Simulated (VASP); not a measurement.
Input:

```
BaSe
1.0
    0.00000     3.30000     3.30000
    3.30000     0.00000     3.30000
    3.30000     3.30000     0.00000
Ba Se
1 1
Cartesian
  0.00000   0.00000   0.00000
  3.30000   3.30000   3.30000
```

All values below come from G0W0 on PBE orbitals, VASP's PBE PAW potentials (set 64) (plane waves; VASP 6.6.1). Numerical set-up: PREC = Normal, 500 eV cut-off, 4×4×4 Γ-centred mesh, Gaussian smearing of 0.010 eV, potentials Ba_sv_GW Se_GW.

The mesh is coarse and the basis finite, so the quasiparticle values are not converged.

NBANDS = 160, ENCUTGW = 200 eV, NOMEGA = 64. The PBE levels (eV) that the step starts from are:

```csv
state,KS energy,filling
"k1 (0.00, 0.00, 0.00), band 5",-8.14,2
"k1 (0.00, 0.00, 0.00), band 6",2.66,2
"k1 (0.00, 0.00, 0.00), band 7",2.66,2
"k1 (0.00, 0.00, 0.00), band 8",2.66,2
"k1 (0.00, 0.00, 0.00), band 9",5.77,0
"k1 (0.00, 0.00, 0.00), band 10",6.27,0
"k1 (0.00, 0.00, 0.00), band 11",6.27,0
"k1 (0.00, 0.00, 0.00), band 12",6.27,0
"k2 (0.25, 0.00, 0.00), band 5",-7.43,2
"k2 (0.25, 0.00, 0.00), band 6",1.44,2
"k2 (0.25, 0.00, 0.00), band 7",2.05,2
"k2 (0.25, 0.00, 0.00), band 8",2.05,2
"k2 (0.25, 0.00, 0.00), band 9",6.39,0
"k2 (0.25, 0.00, 0.00), band 10",7.06,0
"k2 (0.25, 0.00, 0.00), band 11",7.06,0
"k2 (0.25, 0.00, 0.00), band 12",7.73,0
"k4 (0.25, 0.25, 0.00), band 5",-7.59,2
"k4 (0.25, 0.25, 0.00), band 6",1.32,2
"k4 (0.25, 0.25, 0.00), band 7",2.46,2
"k4 (0.25, 0.25, 0.00), band 8",2.46,2
"k4 (0.25, 0.25, 0.00), band 9",5.26,0
"k4 (0.25, 0.25, 0.00), band 10",6.88,0
"k4 (0.25, 0.25, 0.00), band 11",7.55,0
"k4 (0.25, 0.25, 0.00), band 12",7.97,0
```

Q: Give the quasiparticle energies and renormalisation factors Z.

A: 
| state | QP energy (eV) | Z |
|---|---|---|
| k1 (0.00, 0.00, 0.00), band 5 | -8.91 | 0.67 |
| k1 (0.00, 0.00, 0.00), band 6 | 1.80 | 0.75 |
| k1 (0.00, 0.00, 0.00), band 7 | 1.80 | 0.75 |
| k1 (0.00, 0.00, 0.00), band 8 | 1.80 | 0.75 |
| k1 (0.00, 0.00, 0.00), band 9 | 6.07 | 0.79 |
| k1 (0.00, 0.00, 0.00), band 10 | 6.74 | 0.78 |
| k1 (0.00, 0.00, 0.00), band 11 | 6.74 | 0.78 |
| k1 (0.00, 0.00, 0.00), band 12 | 6.74 | 0.78 |
| k2 (0.25, 0.00, 0.00), band 5 | -8.35 | 0.72 |
| k2 (0.25, 0.00, 0.00), band 6 | 0.51 | 0.75 |
| k2 (0.25, 0.00, 0.00), band 7 | 1.17 | 0.75 |
| k2 (0.25, 0.00, 0.00), band 8 | 1.17 | 0.75 |
| k2 (0.25, 0.00, 0.00), band 9 | 6.79 | 0.78 |
| k2 (0.25, 0.00, 0.00), band 10 | 7.60 | 0.77 |
| k2 (0.25, 0.00, 0.00), band 11 | 7.60 | 0.77 |
| k2 (0.25, 0.00, 0.00), band 12 | 8.11 | 0.77 |
| k4 (0.25, 0.25, 0.00), band 5 | -8.49 | 0.71 |
| k4 (0.25, 0.25, 0.00), band 6 | 0.37 | 0.74 |
| k4 (0.25, 0.25, 0.00), band 7 | 1.58 | 0.75 |
| k4 (0.25, 0.25, 0.00), band 8 | 1.58 | 0.75 |
| k4 (0.25, 0.25, 0.00), band 9 | 5.60 | 0.79 |
| k4 (0.25, 0.25, 0.00), band 10 | 7.32 | 0.79 |
| k4 (0.25, 0.25, 0.00), band 11 | 8.23 | 0.78 |
| k4 (0.25, 0.25, 0.00), band 12 | 8.63 | 0.76 |
On the mesh the gap opens from 1.98 to 3.11 eV.

The compound is BaSe in the rock salt structure. The cell was not relaxed at this level.
